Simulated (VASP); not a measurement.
# Cs2AgBiBr6: what each functional gives, and what it costs, part 2 of 6

Aim: compute the gap of Cs2AgBiBr6 from the cheapest level upwards and hold each value against experiment. The start is a computed cell from the Materials Project.

VASP 6.6.1, plane waves and PAW; the level of theory is named at each step.

Still holding for the runs below: Spin-orbit coupling is off here; with elements this heavy it splits and shifts levels by tenths of an eV or more.

So far, least gap on mesh and path (eV): step 2 (bands, level LDA, k 2×2×2) 1.14.

## (3) Bands with PBEsol, k 2×2×2

This step: PBEsol; plane waves and PAW (Cs_sv, Ag, Bi_d, Br) (VASP 6.6.1).

PBEsol restores the gradient expansion of exchange and is tuned for the cells of solids.

INCAR reads:

```
SYSTEM = Cs2AgBiBr6
PREC = Accurate
ENCUT = 400
EDIFF = 1E-06
NELM = 100
ISMEAR = 0
SIGMA = 0.02
LREAL = .FALSE.
ALGO = Normal
GGA = PS
NBANDS = 67
LASPH = .TRUE.
LORBIT = 11
LWAVE = .FALSE.
LCHARG = .FALSE.
NCORE = 8
```

POSCAR reads:

```
Cs2AgBiBr6
1.0
    0.0000000000      5.7441480000      5.7441480000
    5.7441480000      0.0000000000      5.7441480000
    5.7441480000      5.7441480000      0.0000000000
Cs Ag Bi Br
2 1 1 6
Direct
    0.7500000000      0.7500000000      0.7500000000
    0.2500000000      0.2500000000      0.2500000000
    0.5000000000      0.5000000000      0.5000000000
    0.0000000000      0.0000000000      0.0000000000
    0.7491940000      0.2508060000      0.2508060000
    0.2508060000      0.2508060000      0.7491940000
    0.2508060000      0.7491940000      0.7491940000
    0.2508060000      0.7491940000      0.2508060000
    0.7491940000      0.2508060000      0.7491940000
    0.7491940000      0.7491940000      0.2508060000
```

KPOINTS reads:

```
Automatic mesh
0
Gamma
2 2 2
0 0 0
```

KPOINTS_OPT reads:

```
Line mode
12
Line-mode
Reciprocal
  0.00000000   0.00000000   0.00000000 GAMMA
  0.50000000   0.00000000   0.50000000 X

  0.50000000   0.00000000   0.50000000 X
  0.50000000   0.25000000   0.75000000 W

  0.50000000   0.25000000   0.75000000 W
  0.37500000   0.37500000   0.75000000 K

  0.37500000   0.37500000   0.75000000 K
  0.00000000   0.00000000   0.00000000 GAMMA

  0.00000000   0.00000000   0.00000000 GAMMA
  0.50000000   0.50000000   0.50000000 L

  0.50000000   0.50000000   0.50000000 L
  0.62500000   0.25000000   0.62500000 U

  0.62500000   0.25000000   0.62500000 U
  0.50000000   0.25000000   0.75000000 W

  0.50000000   0.25000000   0.75000000 W
  0.50000000   0.50000000   0.50000000 L

  0.50000000   0.50000000   0.50000000 L
  0.37500000   0.37500000   0.75000000 K

  0.62500000   0.25000000   0.62500000 U
  0.50000000   0.00000000   0.50000000 X
```

PAW data sets: Cs_sv, Ag, Bi_d and Br (PBE family, release 64).

Launch:

```console
mpirun -np 8 vasp_std
```

What it wrote:

```text
[banner, memory and clock lines left out]
running    8 mpi-ranks, on    1 nodes
 distrk:  each k-point on    8 cores,    1 groups
 distr:  one band on    8 cores,    1 groups

 POSCAR found type information on POSCAR CsAgBiBr
 POSCAR found :  4 types and      10 ions
 [... a notice as in an earlier step ...]

 [... a notice as in an earlier step ...]

 LDA part: xc-table for (Slater+PW92), standard interpolation
 POSCAR, INCAR and KPOINTS ok, starting setup
 FFT: planning ... GRIDC
 FFT: planning ... GRID_SOFT
 FFT: planning ... GRID
 WAVECAR not read
 entering main loop
       N       E                     dE             d eps       ncg     rms          rms(c)
DAV:   1     0.597998996235E+03    0.59800E+03   -0.30834E+04   410   0.908E+02
DAV:   2     0.312646867683E+02   -0.56673E+03   -0.54262E+03   491   0.229E+02
DAV:   3    -0.312344008502E+02   -0.62499E+02   -0.62006E+02   492   0.880E+01
DAV:   4    -0.328802472415E+02   -0.16458E+01   -0.16427E+01   484   0.174E+01
DAV:   5    -0.329258910966E+02   -0.45644E-01   -0.45631E-01   556   0.267E+00    0.726E+00
DAV:   6    -0.315606423342E+02    0.13652E+01   -0.18382E+00   513   0.692E+00    0.477E+00
DAV:   7    -0.314748685627E+02    0.85774E-01   -0.99037E-01   500   0.296E+00    0.222E+00
DAV:   8    -0.314763463429E+02   -0.14778E-02   -0.90599E-02   481   0.129E+00    0.561E-01
DAV:   9    -0.314768630622E+02   -0.51672E-03   -0.94997E-03   492   0.501E-01    0.125E-01
DAV:  10    -0.314775982645E+02   -0.73520E-03   -0.18842E-03   489   0.128E-01    0.827E-02
DAV:  11    -0.314778629940E+02   -0.26473E-03   -0.36003E-04   516   0.862E-02    0.194E-02
DAV:  12    -0.314778721835E+02   -0.91895E-05   -0.45700E-05   481   0.333E-02    0.972E-03
DAV:  13    -0.314778765931E+02   -0.44096E-05   -0.11933E-05   460   0.114E-02    0.470E-03
DAV:  14    -0.314778769974E+02   -0.40425E-06   -0.11615E-06   377   0.488E-03
   1 F= -.31477877E+02 E0= -.31477877E+02  d E =-.258324E-23
 Start KPOINTS_OPT (optional k-point list driver)
k-point batch [1-3\120]
       N       E                     dE             ncg
DAV:   1    -0.207697180592E+02   -0.54720E+03      426
DAV:   2    -0.169591497964E+04   -0.16751E+04      472
DAV:   3    -0.188219368714E+04   -0.18628E+03      468
DAV:   4    -0.188707516120E+04   -0.48815E+01      465
DAV:   5    -0.188721643624E+04   -0.14128E+00      580
DAV:   6    -0.188721856783E+04   -0.21316E-02      468
DAV:   7    -0.188721870941E+04   -0.14157E-03      628
DAV:   8    -0.188721870996E+04   -0.55423E-06      380
[...]
k-point batch [118-120\120]
       N       E                     dE             ncg
DAV:   1    -0.241662033867E+02   -0.41602E+04      426
DAV:   2    -0.170794936921E+04   -0.16838E+04      491
DAV:   3    -0.189141453572E+04   -0.18347E+03      476
DAV:   4    -0.189628087485E+04   -0.48663E+01      500
DAV:   5    -0.189640570345E+04   -0.12483E+00      572
DAV:   6    -0.189640773063E+04   -0.20272E-02      540
DAV:   7    -0.189640781510E+04   -0.84466E-04      588
DAV:   8    -0.189640781552E+04   -0.42655E-06      468
```

Run time: 99 s. Hardware: 8 MPI ranks of Intel Xeon 6975P-C (Granite Rapids), shared host; peak memory 1.4 GiB; 13 min of CPU time.

OUTCAR, selected parts (step 3):

```text
The static configuration has the point symmetry O_h .

 Found      3 irreducible k-points:

   NELECT =      86.0000    total number of electrons

 E-fermi :   0.7880

 k-point     1 :       0.0000    0.0000    0.0000
  band No.  band energies     occupation
    ...
     39      -0.3067      2.00000
     40      -0.3067      2.00000
     41      -0.3067      2.00000
     42       0.0928      2.00000
     43       0.0928      2.00000
     44       2.8943      0.00000
     45       2.8943      0.00000
     46       2.8943      0.00000
     47       4.2088      0.00000
     48       5.3763      0.00000
    ...

 k-point     2 :       0.5000    0.0000    0.0000
  band No.  band energies     occupation
    ...
     39      -0.5909      2.00000
     40      -0.5909      2.00000
     41      -0.5824      2.00000
     42      -0.3916      2.00000
     43      -0.3916      2.00000
     44       1.8630      0.00000
     45       4.1389      0.00000
     46       4.1389      0.00000
     47       5.5673      0.00000
     48       5.7569      0.00000
    ...

  Total       -3.4527096     -3.4527096     -3.4527096      0.0000000      0.0000000     -0.0000000
  in kB      -14.5936451    -14.5936451    -14.5936451      0.0000000      0.0000000     -0.0000000
  external PRESSURE =     -14.5936451 kB  Pullay stress =       0.0000000 kB

 POSITION                                       TOTAL-FORCE (eV/Angst)
 -----------------------------------------------------------------------------------
      8.61622      8.61622      8.61622        -0.000000     -0.000000     -0.000000
      2.87207      2.87207      2.87207        -0.000000      0.000000      0.000000
      5.74415      5.74415      5.74415        -0.000000      0.000000     -0.000000
      0.00000      0.00000      0.00000        -0.000000      0.000000      0.000000
      2.88133      5.74415      5.74415        -0.001656      0.000000      0.000000
      5.74415      5.74415      2.88133        -0.000000      0.000000     -0.001656
      8.60696      5.74415      5.74415         0.001656      0.000000      0.000000
      5.74415      2.88133      5.74415        -0.000000     -0.001656      0.000000
      5.74415      8.60696      5.74415        -0.000000      0.001656      0.000000
      5.74415      5.74415      8.60696        -0.000000      0.000000      0.001656
 -----------------------------------------------------------------------------------
    total drift:                                0.000000      0.000000      0.000000

  FREE ENERGIE OF THE ION-ELECTRON SYSTEM (eV)
  ---------------------------------------------------
  free  energy   TOTEN  =       -31.4778769974 eV

  energy  without entropy=      -31.4778769974  energy(sigma->0) =      -31.47787700

 total charge
# of ion       s       p       d       tot
------------------------------------------
    1        1.848   4.699   0.014   6.561
    2        1.848   4.699   0.014   6.561
    3        0.212   0.150   9.326   9.688
    4        1.641   0.904   9.976  12.521
    5        1.603   3.217   0.010   4.830
    6        1.603   3.217   0.010   4.830
    7        1.603   3.217   0.010   4.830
    8        1.603   3.217   0.010   4.830
    9        1.603   3.217   0.010   4.830
   10        1.603   3.217   0.010   4.830
--------------------------------------------------
tot         15.166  29.756  19.389  64.311

[... 8 parts as in an earlier step ...]

[... 2 further parts left out ...]
```

The PAW data sets were made with PBE, which is usual practice but a small mismatch for other functionals.

Numbers from this step:

```yaml
scf_cycles: 14
free_energy_toten: -31.48 eV
fermi_energy: 0.788 eV
pressure: -1.459 GPa
least_gap_on_mesh_and_path: 1.215 eV
least_direct_gap_on_mesh_and_path: 2.181 eV
valence_top_at_k: 0.5, 0.5, 0
```

Electronic bands along the path, in eV, zero at the valence-band top; v1 is the highest filled band, c1 the lowest empty one:

```csv
point,v4,v3,v2,v1,c1,c2,c3,c4
Γ,-0.95,-0.95,-0.56,-0.56,2.25,2.25,2.25,3.56
0.55 of the way,-1.25,-0.96,-0.80,-0.56,2.52,2.52,2.60,4.42
X,-1.30,-0.97,-0.56,0.00,2.69,2.69,3.02,4.14
0.55 of the way,-1.29,-1.04,-0.81,-0.06,2.56,2.75,2.97,4.62
W,-1.19,-1.19,-1.08,-0.09,2.50,2.87,2.87,5.01
0.55 of the way,-1.25,-1.14,-0.95,-0.14,2.31,2.92,3.03,4.91
K,-1.27,-1.12,-0.85,-0.19,2.22,2.93,3.14,4.84
0.45 of the way,-1.21,-1.08,-1.05,-0.82,1.91,2.58,3.33,4.49
Γ,-0.95,-0.95,-0.56,-0.56,2.25,2.25,2.25,3.56
0.45 of the way,-1.20,-1.03,-0.86,-0.86,1.78,2.79,2.79,4.05
L,-1.24,-1.23,-1.04,-1.04,1.21,3.49,3.49,4.92
0.45 of the way,-1.24,-1.23,-0.99,-0.66,1.53,3.28,3.42,5.12
U,-1.27,-1.12,-0.85,-0.19,2.22,2.93,3.14,4.84
0.55 of the way,-1.25,-1.14,-0.98,-0.12,2.35,2.91,2.99,4.94
W,-1.19,-1.19,-1.08,-0.09,2.50,2.87,2.87,5.01
0.55 of the way,-1.24,-1.20,-1.03,-0.56,1.63,3.23,3.38,5.19
L,-1.24,-1.23,-1.04,-1.04,1.21,3.49,3.49,4.92
0.55 of the way,-1.23,-1.23,-0.98,-0.56,1.66,3.21,3.38,5.20
K,-1.27,-1.12,-0.85,-0.19,2.22,2.93,3.14,4.84
jump to U,-1.27,-1.12,-0.85,-0.19,2.22,2.93,3.14,4.84
0.45 of the way,-1.29,-1.01,-0.68,-0.05,2.49,2.85,2.99,4.41
X,-1.30,-0.97,-0.56,0.00,2.69,2.69,3.02,4.14
```

Of the projections kept (Cs, Ag, Bi, Br), the largest for each band there; the rest of the weight can lie on other orbitals:

```csv
point,v4,v3,v2,v1,c1,c2,c3,c4
Γ,Br 1.00,Br 1.00,Br 0.53,Br 0.53,Bi 0.57,Bi 0.57,Bi 0.57,Br 0.54
X,Br 0.66,Br 1.00,Br 0.52,Br 0.57,Bi 0.57,Bi 0.57,Bi 0.57,Ag 0.54
W,Br 0.95,Br 0.95,Br 0.55,Br 0.57,Br 0.39,Bi 0.56,Bi 0.56,Br 0.47
K,Br 0.78,Br 0.92,Br 0.59,Br 0.57,Bi 0.44,Bi 0.56,Bi 0.51,Br 0.45
Γ,Br 1.00,Br 1.00,Br 0.53,Br 0.53,Bi 0.57,Bi 0.57,Bi 0.57,Br 0.54
L,Br 0.99,Br 1.00,Br 0.72,Br 0.72,Bi 0.50,Bi 0.48,Bi 0.48,Br 0.51
```

The gap is 1.21 eV, indirect, from X to L. Against LDA that is +0.08 eV; the cost is about the same.

## (4) Bands with PBE, k 2×2×2

This step: PBE; plane waves and PAW (Cs_sv, Ag, Bi_d, Br) (VASP 6.6.1).

PBE, the usual starting point, adds the gradient of the density.

Changes to INCAR since step 3:

```diff
@@ -9,3 +9,3 @@
 ALGO = Normal
-GGA = PS
+GGA = PE
 NBANDS = 67
```

POSCAR is that of step 3.

KPOINTS is that of step 3.

KPOINTS_OPT is that of step 3.

Launch:

```console
mpirun -np 8 vasp_std
```

What it wrote:

```text
[banner, memory and clock lines left out]
running    8 mpi-ranks, on    1 nodes
[...]
[... a notice as in an earlier step ...]

 LDA part: xc-table for (Slater+PW92), standard interpolation
 POSCAR, INCAR and KPOINTS ok, starting setup
[...]
entering main loop
       N       E                     dE             d eps       ncg     rms          rms(c)
DAV:   1     0.602863751742E+03    0.60286E+03   -0.30902E+04   410   0.909E+02
DAV:   2     0.330906706039E+02   -0.56977E+03   -0.54604E+03   491   0.230E+02
DAV:   3    -0.292902490601E+02   -0.62381E+02   -0.61904E+02   481   0.881E+01
DAV:   4    -0.309175732524E+02   -0.16273E+01   -0.16239E+01   500   0.174E+01
[...]
DAV:  12    -0.294443915854E+02    0.29080E-05   -0.49821E-05   494   0.315E-02    0.123E-02
DAV:  13    -0.294443959532E+02   -0.43678E-05   -0.17498E-05   436   0.131E-02    0.499E-03
DAV:  14    -0.294443959508E+02    0.24302E-08   -0.15170E-06   377   0.415E-03
   1 F= -.29444396E+02 E0= -.29444396E+02  d E =-.186853E-35
 Start KPOINTS_OPT (optional k-point list driver)
k-point batch [1-3\120]
       N       E                     dE             ncg
DAV:   1     0.112869672797E+02   -0.51514E+03      426
DAV:   2    -0.167069764444E+04   -0.16820E+04      472
DAV:   3    -0.185645083021E+04   -0.18575E+03      468
DAV:   4    -0.186128213821E+04   -0.48313E+01      465
DAV:   5    -0.186142184734E+04   -0.13971E+00      580
DAV:   6    -0.186142364366E+04   -0.17963E-02      468
DAV:   7    -0.186142375769E+04   -0.11403E-03      620
DAV:   8    -0.186142375819E+04   -0.49787E-06      380
[...]
k-point batch [118-120\120]
       N       E                     dE             ncg
DAV:   1     0.894885983265E+01   -0.41271E+04      426
DAV:   2    -0.168215805570E+04   -0.16911E+04      491
DAV:   3    -0.186526481285E+04   -0.18311E+03      484
DAV:   4    -0.187007944121E+04   -0.48146E+01      500
DAV:   5    -0.187020386262E+04   -0.12442E+00      580
DAV:   6    -0.187020567163E+04   -0.18090E-02      540
DAV:   7    -0.187020573710E+04   -0.65470E-04      588
DAV:   8    -0.187020573745E+04   -0.34699E-06      460
```

The job ended after 2.2 min (8 MPI ranks; peak memory 1.4 GiB).

OUTCAR, selected parts (step 4):

```text
  Total        0.2959518      0.2959518      0.2959518     -0.0000000     -0.0000000     -0.0000000
  in kB        1.2509062      1.2509062      1.2509062     -0.0000000     -0.0000000     -0.0000000
  external PRESSURE =       1.2509062 kB  Pullay stress =       0.0000000 kB

 POSITION                                       TOTAL-FORCE (eV/Angst)
 -----------------------------------------------------------------------------------
      8.61622      8.61622      8.61622        -0.000000     -0.000000     -0.000000
      2.87207      2.87207      2.87207        -0.000000      0.000000     -0.000000
      5.74415      5.74415      5.74415        -0.000000      0.000000      0.000000
      0.00000      0.00000      0.00000        -0.000000     -0.000000      0.000000
      2.88133      5.74415      5.74415        -0.012952      0.000000      0.000000
      5.74415      5.74415      2.88133        -0.000000      0.000000     -0.012952
      8.60696      5.74415      5.74415         0.012952      0.000000      0.000000
      5.74415      2.88133      5.74415        -0.000000     -0.012952      0.000000
      5.74415      8.60696      5.74415        -0.000000      0.012952      0.000000
      5.74415      5.74415      8.60696        -0.000000      0.000000      0.012952
 -----------------------------------------------------------------------------------
    total drift:                                0.000000      0.000000      0.000000

  FREE ENERGIE OF THE ION-ELECTRON SYSTEM (eV)
  ---------------------------------------------------
  free  energy   TOTEN  =       -29.4443959508 eV

  energy  without entropy=      -29.4443959508  energy(sigma->0) =      -29.44439595

[... 2 parts as in an earlier step ...]

[... 1 further part left out ...]
[key lines of the parts left out:]
E-fermi :   0.9394
```

Electronic bands along the path, in eV, zero at the valence-band top; v1 is the highest filled band, c1 the lowest empty one:

```csv
point,v4,v3,v2,v1,c1,c2,c3,c4
Γ,-0.97,-0.97,-0.56,-0.56,2.33,2.33,2.33,3.70
0.55 of the way,-1.27,-0.98,-0.79,-0.56,2.59,2.59,2.66,4.54
X,-1.31,-0.99,-0.56,0.00,2.76,2.76,3.08,4.24
0.55 of the way,-1.29,-1.06,-0.81,-0.06,2.63,2.82,3.03,4.71
W,-1.20,-1.20,-1.08,-0.09,2.57,2.93,2.93,5.08
0.55 of the way,-1.26,-1.15,-0.95,-0.14,2.39,2.98,3.09,4.99
K,-1.28,-1.14,-0.85,-0.18,2.30,2.99,3.19,4.93
0.45 of the way,-1.22,-1.10,-1.06,-0.81,1.99,2.65,3.38,4.62
Γ,-0.97,-0.97,-0.56,-0.56,2.33,2.33,2.33,3.70
0.45 of the way,-1.20,-1.05,-0.86,-0.86,1.87,2.85,2.85,4.18
L,-1.25,-1.24,-1.05,-1.05,1.31,3.54,3.54,5.04
0.45 of the way,-1.25,-1.24,-1.00,-0.65,1.62,3.33,3.46,5.24
U,-1.28,-1.14,-0.85,-0.18,2.30,2.99,3.19,4.93
0.55 of the way,-1.26,-1.15,-0.98,-0.12,2.42,2.98,3.05,5.02
W,-1.20,-1.20,-1.08,-0.09,2.57,2.93,2.93,5.08
0.55 of the way,-1.25,-1.21,-1.03,-0.56,1.72,3.29,3.42,5.30
L,-1.25,-1.24,-1.05,-1.05,1.31,3.54,3.54,5.04
0.55 of the way,-1.25,-1.24,-0.98,-0.55,1.74,3.26,3.43,5.31
K,-1.28,-1.14,-0.85,-0.18,2.30,2.99,3.19,4.93
jump to U,-1.28,-1.14,-0.85,-0.18,2.30,2.99,3.19,4.93
0.45 of the way,-1.30,-1.03,-0.68,-0.05,2.57,2.91,3.05,4.50
X,-1.31,-0.99,-0.56,0.00,2.76,2.76,3.08,4.24
```

Of the projections kept (Cs, Ag, Bi, Br), the largest for each band there; the rest of the weight can lie on other orbitals:

```csv
point,v4,v3,v2,v1,c1,c2,c3,c4
Γ,Br 1.00,Br 1.00,Br 0.52,Br 0.52,Bi 0.58,Bi 0.58,Bi 0.58,Br 0.54
X,Br 0.66,Br 1.00,Br 0.52,Br 0.57,Bi 0.57,Bi 0.57,Bi 0.57,Ag 0.55
W,Br 0.95,Br 0.95,Br 0.54,Br 0.57,Bi 0.38,Bi 0.57,Bi 0.57,Br 0.46
K,Br 0.78,Br 0.93,Br 0.58,Br 0.57,Bi 0.45,Bi 0.57,Bi 0.52,Br 0.44
Γ,Br 1.00,Br 1.00,Br 0.52,Br 0.52,Bi 0.58,Bi 0.58,Bi 0.58,Br 0.54
L,Br 1.00,Br 0.82,Br 0.71,Br 0.71,Bi 0.50,Bi 0.49,Bi 0.49,Br 0.51
```

The gap is 1.31 eV, indirect, from X to L. Against LDA that is +0.17 eV; this run took 1.4 times the core time.

(Part 2 of 6 ends here.)

[Lines on the potential files, build, host, timing and source positions are cut from VASP's logs without a mark.]

[Logs are printed without paths, hosts, clocks, repeated set-up lines and the standing remarks that a program may print on its own settings, such as how far it seeks lower states.]

[Hosts, paths, dates, database ids (printed as entryN), source tags and the programs' standing remarks are cut or masked in the printed files.]

[A measured line is paired with the nearest computed mode of its activity, which favours agreement.]

[In band tables of VASP the shares of atoms and orbitals are scaled to a sum of 1 inside the atoms' spheres.]
